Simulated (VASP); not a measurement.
Computed with RPBE GGA, VASP's PBE PAW potentials (set 64) (plane waves; VASP 6.6.1).

The input files of a VASP run:

**INCAR**
```
# general
SYSTEM =MnAs
PREC   =Accurate
ENCUT  =520
LREAL  =.FALSE.   # projection in real space or not
LASPH  =.TRUE.

# electronic loop
EDIFF  =1E-7
NELM   =100
ALGO   =Normal
LMAXMIX=4   # l cut-off of mixed one-centre charges

# smearing
ISMEAR =-5   # tetrahedra, Bloechl

# functional
GGA    =RP

# spin
ISPIN  =2
MAGMOM =2*3.2 2*-0.1

# ions
ISIF   =2

# output
LWAVE  =.FALSE.
LCHARG =.TRUE.
LORBIT =11
NEDOS  =601

# other
LEFG   =.TRUE.
```

File KPOINTS:
```
K-points
0
gamma
  11 11 6
```

**POSCAR**
```
MnAs
1
    1.8734056271    -3.2448332164    -0.0000000000
    1.8734056271     3.2448332164     0.0000000000
   -0.0000000000    -0.0000000000     5.5827799573
Mn As
2 2
Direct
  0.0000000000   0.0000000000   0.5000000000
  0.0000000000   0.0000000000   0.0000000000
  0.3333330000   0.6666670000   0.2500000000
  0.6666670000   0.3333330000   0.7500000000
```

POTCAR, in this order: Mn_pv As (PBE.64 set). Program: vasp_std.

Problem. Predict the energy per atom (σ→0), cell moment, band gap (on the k-mesh).

Solution. 
The energy per atom (σ→0) is -6.673 eV/atom and the cell moment is 6.39 μB. The band gap (on the k-mesh) is none (metal, semimetal or under 0.01 eV).

OSZICAR:
```
...
DAV:  13    -0.266939068130E+02    0.25480E-04   -0.12089E-04  6668   0.647E-02    0.348E-02
DAV:  14    -0.266939304521E+02   -0.23639E-04   -0.44766E-05  7043   0.510E-02    0.112E-02
DAV:  15    -0.266939259920E+02    0.44601E-05   -0.42365E-06  6591   0.149E-02    0.556E-03
DAV:  16    -0.266939234066E+02    0.25854E-05   -0.89282E-07  6971   0.591E-03    0.197E-03
DAV:  17    -0.266939236439E+02   -0.23727E-06   -0.15632E-07  4649   0.271E-03    0.965E-04
DAV:  18    -0.266939242629E+02   -0.61898E-06   -0.32742E-08  3308   0.141E-03    0.329E-04
DAV:  19    -0.266939243097E+02   -0.46868E-07   -0.75149E-09  3257   0.629E-04
   1 F= -.26693924E+02 E0= -.26693924E+02  d E =0.000000E+00  mag=     6.3935
```

The compound is MnAs in the NiAs type structure. It was relaxed first.
